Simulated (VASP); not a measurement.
# Sc7VN8 (Fm-3m) in VASP: band structure with PBE

Aim: the band structure of Sc7VN8 with PBE.

All numbers are computed with VASP 6.6.1; they aren't measurements. Logs are shortened: lines on timing, memory, paths and dates and some standing lists are left out, and cuts for length are marked.

## 1. Starting point

It takes space group Fm-3m (No. 225, cubic). The conventional cell has a = 8.921 Å, b = 8.921 Å, c = 8.921 Å, α = 90.00°, β = 90.00°, γ = 90.00°. Around V (site symmetry m-3m) lie 6 N at 2.17 Å. Around Sc (site symmetry mmm) lie 6 N at 2.23 Å. Around Sc (site symmetry m-3m) lie 6 N at 2.29 Å. Around N (site symmetry -43m) lie 6 Sc at 2.23 Å. N (site symmetry 4mm) has 1 V at 2.17 Å and 5 Sc at 2.23 to 2.29 Å as nearest neighbours.

The cell was built by a generator and needn't be a form met in nature.

## 2. Band structure, PBE, collinear spin, ferromagnetic start

INCAR reads:

```
  PREC = Accurate
  ENCUT = 520
  EDIFF = 1E-6
  ISMEAR = 1
  SIGMA = 0.1
  LREAL = False
  LASPH = True
  NELM = 150
  ALGO = Normal
  ISIF = 2
  LWAVE = False
  LCHARG = False
  ISPIN = 2
  MAGMOM = 2 0 0 0 0 0 0 0 0 0 0 0 0 0 0 0
  LORBIT = 11
  LMAXMIX = 4
  GGA = PE
  NBANDS = 83
  AMIX = 0.2
  BMIX = 1E-4
  AMIX_MAG = 0.8
  BMIX_MAG = 1E-4
  ICORELEVEL = 1
  KPAR = 8
```

KPOINTS reads:

```
Automatic mesh
0
Gamma
  8 8 8
```

POSCAR reads:

```
Sc7VN8                                  
1.0
   -4.4602610062      4.4602610062      0.0000000000
   -4.4602610062      0.0000000000      4.4602610062
    0.0000000000      4.4602610062      4.4602610062
  V               Sc              N             
     1     7     8
Direct
     0.0000000000000000    0.0000000000000000    0.0000000000000000
     0.5000000000000000    0.0000000000000000    0.0000000000000000
     0.0000000000000000    0.5000000000000000    0.0000000000000000
     0.0000000000000000    0.0000000000000000    0.5000000000000000
     0.5000000000000000    0.5000000000000000    0.0000000000000000
     0.5000000000000000    0.0000000000000000    0.5000000000000000
     0.0000000000000000    0.5000000000000000    0.5000000000000000
     0.5000000000000000    0.5000000000000000    0.5000000000000000
     0.7500000000000000    0.7500000000000000    0.7500000000000000
     0.2433446892688735    0.7566553107311265    0.7566553107311265
     0.7566553107311265    0.2433446892688735    0.7566553107311265
     0.7566553107311265    0.7566553107311265    0.2433446892688735
     0.2433446892688735    0.2433446892688735    0.7566553107311265
     0.2433446892688735    0.7566553107311265    0.2433446892688735
     0.7566553107311265    0.2433446892688735    0.2433446892688735
     0.2500000000000000    0.2500000000000000    0.2500000000000000
```

KPOINTS_OPT reads:

```
explicit points
6
Reciprocal
 0.0000000000  0.0000000000  0.0000000000 1
 0.3750000000  0.3750000000  0.7500000000 1
 0.5000000000  0.5000000000  0.5000000000 1
 0.6250000000  0.2500000000  0.6250000000 1
 0.5000000000  0.2500000000  0.7500000000 1
 0.5000000000  0.0000000000  0.5000000000 1
```

Potentials or basis: VASP PAW PBE potentials, release 64 (V_sv, Sc_sv, N).

On the command line:

```bash
cat potpaw_PBE.64/V_sv/POTCAR potpaw_PBE.64/Sc_sv/POTCAR potpaw_PBE.64/N/POTCAR > POTCAR
mpirun -np 8 vasp_std > vasp.out
```

OUTCAR:

```text
PREC = Accurate
   ENCUT = 520
   EDIFF = 1E-6
   ISMEAR = 1
   LREAL = False
   LASPH = True
   NELM = 150
   ISIF = 2
   ISPIN = 2
   LORBIT = 11
   GGA = PE
   AMIX = 0.2
   AMIX_MAG = 0.8

 ion  position               nearest neighbor table
   1  0.000  0.000  0.000-  10 2.17  11 2.17  12 2.17  13 2.17  14 2.17  15 2.17   2 3.15   3 3.15
                             4 3.15   4 3.15   6 3.15   7 3.15   3 3.15   5 3.15   7 3.15   2 3.15
   2  0.500  0.000  0.000-   9 2.23  16 2.23  12 2.23  13 2.23  14 2.23  11 2.23   1 3.15   5 3.15
                             6 3.15   4 3.15   6 3.15   8 3.15   3 3.15   5 3.15   8 3.15   1 3.15
   3  0.000  0.500  0.000-   9 2.23  16 2.23  12 2.23  13 2.23  15 2.23  10 2.23   1 3.15   5 3.15
                             7 3.15   4 3.15   7 3.15   8 3.15   1 3.15   2 3.15   4 3.15   2 3.15
   4  0.000  0.000  0.500-   9 2.23  16 2.23  11 2.23  14 2.23  15 2.23  10 2.23   1 3.15   6 3.15
                             7 3.15   1 3.15   2 3.15   3 3.15   3 3.15   7 3.15   8 3.15   2 3.15
   5  0.500  0.500  0.000-   9 2.23  16 2.23  11 2.23  14 2.23  15 2.23  10 2.23   2 3.15   3 3.15
                             8 3.15   6 3.15   7 3.15   8 3.15   1 3.15   2 3.15   6 3.15   1 3.15
   6  0.500  0.000  0.500-   9 2.23  16 2.23  12 2.23  13 2.23  15 2.23  10 2.23   2 3.15   4 3.15
                             8 3.15   1 3.15   2 3.15   5 3.15   5 3.15   7 3.15   8 3.15   1 3.15
   7  0.000  0.500  0.500-   9 2.23  16 2.23  12 2.23  13 2.23  14 2.23  11 2.23   3 3.15   4 3.15
                             8 3.15   1 3.15   3 3.15   5 3.15   1 3.15   4 3.15   6 3.15   5 3.15
   8  0.500  0.500  0.500-  10 2.29  11 2.29  12 2.29  13 2.29  14 2.29  15 2.29   5 3.15   6 3.15
                             7 3.15   2 3.15   3 3.15   5 3.15   2 3.15   4 3.15   6 3.15   3 3.15
   9  0.750  0.750  0.750-   2 2.23   3 2.23   4 2.23   5 2.23   6 2.23   7 2.23
  10  0.243  0.757  0.757-   1 2.17   3 2.23   4 2.23   5 2.23   6 2.23   8 2.29
  11  0.757  0.243  0.757-   1 2.17   2 2.23   4 2.23   5 2.23   7 2.23   8 2.29
  12  0.757  0.757  0.243-   1 2.17   2 2.23   3 2.23   6 2.23   7 2.23   8 2.29
  13  0.243  0.243  0.757-   1 2.17   2 2.23   3 2.23   6 2.23   7 2.23   8 2.29
  14  0.243  0.757  0.243-   1 2.17   2 2.23   4 2.23   5 2.23   7 2.23   8 2.29
  15  0.757  0.243  0.243-   1 2.17   3 2.23   4 2.23   5 2.23   6 2.23   8 2.29
  16  0.250  0.250  0.250-   2 2.23   3 2.23   4 2.23   5 2.23   6 2.23   7 2.23

  LATTYP: Found a face centered cubic cell.
 ALAT       =     8.9205220124

  Lattice vectors:

 A1 = (  -4.4602610062,   4.4602610062,   0.0000000000)
 A2 = (  -4.4602610062,   0.0000000000,   4.4602610062)
 A3 = (   0.0000000000,   4.4602610062,   4.4602610062)

Analysis of symmetry for initial positions (statically):
=====================================================================
 Subroutine PRICEL returns:
 Original cell was already a primitive cell.

 Routine SETGRP: Setting up the symmetry group for a
 face centered cubic supercell.

 Subroutine GETGRP returns: Found 48 space group operations
 (whereof 48 operations were pure point group operations)
 out of a pool of 48 trial point group operations.

The static configuration has the point symmetry O_h .

Analysis of symmetry for dynamics (positions and initial velocities):
=====================================================================
 Subroutine PRICEL returns:
 Original cell was already a primitive cell.

 Routine SETGRP: Setting up the symmetry group for a
 face centered cubic supercell.

 Subroutine GETGRP returns: Found 48 space group operations
 (whereof 48 operations were pure point group operations)
 out of a pool of 48 trial point group operations.

The dynamic configuration has the point symmetry O_h .

Analysis of structural, dynamic, and magnetic symmetry:
=====================================================================
 Subroutine PRICEL returns:
 Original cell was already a primitive cell.

 Routine SETGRP: Setting up the symmetry group for a
 face centered cubic supercell.

 Subroutine GETGRP returns: Found 48 space group operations
 (whereof 48 operations were pure point group operations)
 out of a pool of 48 trial point group operations.

The overall configuration has the point symmetry O_h .

 Subroutine INISYM returns: Found 48 space group operations
 (whereof 48 operations are pure point group operations),
 and found     1 'primitive' translations

----------------------------------------------------------------------------------------

                                     Primitive cell

  volume of cell :     177.4642

  direct lattice vectors                    reciprocal lattice vectors
    -4.460261006  4.460261006  0.000000000    -0.112101063  0.112101063 -0.112101063
    -4.460261006  0.000000000  4.460261006    -0.112101063 -0.112101063  0.112101063
     0.000000000  4.460261006  4.460261006     0.112101063  0.112101063  0.112101063

  length of vectors
     6.307761607  6.307761607  6.307761607     0.194164737  0.194164737  0.194164737

  position of ions in fractional coordinates (direct lattice)
     0.000000000  0.000000000  0.000000000
     0.500000000  0.000000000  0.000000000
     0.000000000  0.500000000  0.000000000
     0.000000000  0.000000000  0.500000000
     0.500000000  0.500000000  0.000000000
[... 96 lines left out ...]
   ISPIN  =      2    spin polarized calculation?
   LNONCOLLINEAR =      F non collinear calculations
   LSORBIT =      F    spin-orbit coupling
   LASPH  =      T    aspherical Exc in radial PAW
   ENCUT  =  520.0 eV  38.22 Ry    6.18 a.u.  11.73 11.73 11.73*2*pi/ulx,y,z
   NELM   =    150;   NELMIN=  2; NELMDL= -5     # of ELM steps
   EDIFF  = 0.1E-05   stopping-criterion for ELM
   LREAL  =      F    real-space projection
[... 7 lines left out ...]
   TEBEG  =    0.0;   TEEND  =   0.0 temperature during run
   PSTRESS=    0.0 pullay stress
   NELECT =     130.0000    total number of electrons
   NUPDOWN=      -1.0000    fix difference up-down
   EMIN   =  10.00;   EMAX   =-10.00  energy-range for DOS
   EFERMI =   0.00;   METHOD = LEGACY
   ISMEAR =     1;   SIGMA  =   0.10  broadening in eV -4-tet -1-fermi 0-gaus
   EFERMI_NEDOS =   21; number of points for ismear=-14 and -15
   IALGO  =     38    algorithm
   IMIX   =      4    mixing-type and parameters
     AMIX     =   0.20;   BMIX     =  0.00
     AMIX_MAG =   0.80;   BMIX_MAG =  0.00
  volume/ion in A,a.u.               =      11.09        74.85
  Fermi-wavevector in a.u.,A,eV,Ry     =   1.475771  2.788803 29.632134  2.177900
  Thomas-Fermi vector in A             =   2.590380
   LORBIT       =     11    0 simple, 1 ext, 2 COOP (PROOUT), +10 PAW based schemes
   GGA     = PE    functional components
   LHFCALC =     F    Hartree Fock is set to
   AEXX    =    0.0000 exact exchange contribution
   IVDW    =     0    specifies the selected vdW correction
   LEPSILON=     F    determine dielectric tensor
   LRPA    =     F    only Hartree local field effects (RPA)
 spin polarized calculation
 Methfessel and Paxton  Order N= 1 SIGMA  =   0.10
  energy-cutoff  :      520.00
  volume of cell :      177.46
 maximum number of plane-waves:      4813
   NGX = 23   NGY = 23   NGZ = 23

 number of electron     130.0000025 magnetization       1.0069754

 Free energy of the ion-electron system (eV)
  ---------------------------------------------------
  ext. energy  EPLUGINS =         0.00000000
  ---------------------------------------------------
  free energy    TOTEN  =      -147.95542656 eV

  energy without entropy =     -147.95231459  energy(sigma->0) =     -147.95438924

 the core state eigenenergies are
   1-  1s  -5352.9231  2s   -591.5685  2p   -492.0506
   2-  1s  -4383.3804  2s   -461.0860  2p   -374.9673
   3-  1s  -4383.3804  2s   -461.0860  2p   -374.9673
   4-  1s  -4383.3804  2s   -461.0860  2p   -374.9673
   5-  1s  -4383.3804  2s   -461.0860  2p   -374.9673
   6-  1s  -4383.3804  2s   -461.0860  2p   -374.9673
   7-  1s  -4383.3804  2s   -461.0860  2p   -374.9673
   8-  1s  -4384.0447  2s   -461.6597  2p   -375.5508
   9-  1s   -368.9884
  10-  1s   -369.4654
  11-  1s   -369.4654
  12-  1s   -369.4654
  13-  1s   -369.4654
  14-  1s   -369.4654
  15-  1s   -369.4654
  16-  1s   -368.9884

 E-fermi :   6.7485     XC(G=0): -12.0867

 val. band max:        6.7458705534   @ k =   0.3750   0.1250   0.0000
 cond. band min:       6.7549137784   @ k =   0.3750   0.1250   0.0000
 fundamental gap:      0.0090432250
 Fermi energy:         6.7485043660

 spin component 1

 k-point     1 :       0.0000    0.0000    0.0000
  band No.  band energies     occupation
      1     -58.8987      1.00000
      2     -42.4059      1.00000
      3     -41.9973      1.00000
      4     -41.9297      1.00000
      5     -41.9297      1.00000
      6     -41.9297      1.00000
[... 1909 lines left out ...]
     76       9.7461      0.00000
     77       9.8017      0.00000

 [... further k-points ...]

 spin component 2

 k-point     1 :       0.0000    0.0000    0.0000
  band No.  band energies     occupation
      1     -58.0000      1.00000
      2     -42.3965      1.00000
      3     -41.9942      1.00000
      4     -41.9266      1.00000
      5     -41.9266      1.00000
      6     -41.9266      1.00000
[... 1909 lines left out ...]
     76       9.8393      0.00000
     77       9.8436      0.00000

 [... further k-points ...]

 [bands above 77 left out]

------------------------ aborting loop because EDIFF is reached ----------------------------------------

  FORCE on cell =-STRESS in cart. coord.  units (eV):
  Direction    XX          YY          ZZ          XY          YZ          ZX
  --------------------------------------------------------------------------------------
  -------------------------------------------------------------------------------------
  Total        0.0584771      0.0584771      0.0584771     -0.0000000      0.0000000      0.0000000
  in kB        0.5279417      0.5279417      0.5279417     -0.0000000      0.0000000      0.0000000
  external PRESSURE =       0.5279417 kB  Pullay stress =       0.0000000 kB

 VOLUME and BASIS-vectors are now :
 -----------------------------------------------------------------------------
  energy-cutoff  :      520.00
  volume of cell :      177.46
      direct lattice vectors                 reciprocal lattice vectors
    -4.460261006  4.460261006  0.000000000    -0.112101063  0.112101063 -0.112101063
    -4.460261006  0.000000000  4.460261006    -0.112101063 -0.112101063  0.112101063
     0.000000000  4.460261006  4.460261006     0.112101063  0.112101063  0.112101063

 POSITION                                       TOTAL-FORCE (eV/Angst)
 -----------------------------------------------------------------------------------
      0.00000      0.00000      0.00000         0.000000     -0.000000      0.000000
     -2.23013      2.23013      0.00000         0.000000     -0.000000     -0.000000
     -2.23013      0.00000      2.23013        -0.000000     -0.000000     -0.000000
      0.00000      2.23013      2.23013        -0.000000     -0.000000      0.000000
     -4.46026      2.23013      2.23013         0.000000     -0.000000      0.000000
     -2.23013      4.46026      2.23013        -0.000000     -0.000000     -0.000000
[... 8 lines left out ...]
     -4.46026      4.46026      2.17076         0.000000     -0.000000      0.001224
     -2.23013      2.23013      2.23013        -0.000000     -0.000000      0.000000
 -----------------------------------------------------------------------------------
    total drift:                               -0.000000      0.000000      0.000000

  FREE ENERGIE OF THE ION-ELECTRON SYSTEM (eV)
  ---------------------------------------------------
  free  energy   TOTEN  =      -147.9554265598 eV

  energy  without entropy=     -147.9523145861  energy(sigma->0) =     -147.95438924

 total charge

# of ion       s       p       d       tot
------------------------------------------
    1        2.222   6.226   2.883  11.331
    2        2.212   6.267   1.173   9.652
    3        2.212   6.267   1.173   9.652
    4        2.212   6.267   1.173   9.652
    5        2.212   6.267   1.173   9.652
    6        2.212   6.267   1.173   9.652
[... 8 lines left out ...]
   15        1.247   2.453   0.000   3.700
   16        1.247   2.478   0.000   3.725
--------------------------------------------------
tot         27.665  69.721  11.055 108.440

 magnetization (x)

# of ion       s       p       d       tot
------------------------------------------
    1        0.008   0.009   0.850   0.867
    2        0.001  -0.000   0.004   0.004
    3        0.001  -0.000   0.004   0.004
    4        0.001  -0.000   0.004   0.004
    5        0.001  -0.000   0.004   0.004
    6        0.001  -0.000   0.004   0.004
[... 8 lines left out ...]
   15       -0.000  -0.001   0.000  -0.002
   16        0.000   0.002   0.000   0.003
--------------------------------------------------
tot          0.009   0.000   0.889   0.899
```

It took 5.5 min on 8 MPI ranks of AMD EPYC 9R45 (Zen 5), shared host; peak memory 1.2 GiB.

What came out:

| Property | Result |
| --- | --- |
| Free energy | -147.9554 eV |
| Pressure | 0.1 GPa |
| Band gap along the path | none (metal or under the smearing width) |
| Net moment | 1.01 μB per cell |
| Site moments | V +0.87; Sc +0.00, +0.01; N +0.00, -0.00 μB |
| Valence electrons inside the program's atomic spheres | V 11.33; Sc 9.65, 9.55; N 3.73, 3.70 |

Core levels (eV, on the scale of the bands):
```
atom                            levels
 1 V  1s -5352.9, 2s -591.6, 2p -492.1
2 Sc  1s -4383.4, 2s -461.1, 2p -375.0
3 Sc  1s -4383.4, 2s -461.1, 2p -375.0
4 Sc  1s -4383.4, 2s -461.1, 2p -375.0
5 Sc  1s -4383.4, 2s -461.1, 2p -375.0
6 Sc  1s -4383.4, 2s -461.1, 2p -375.0
```
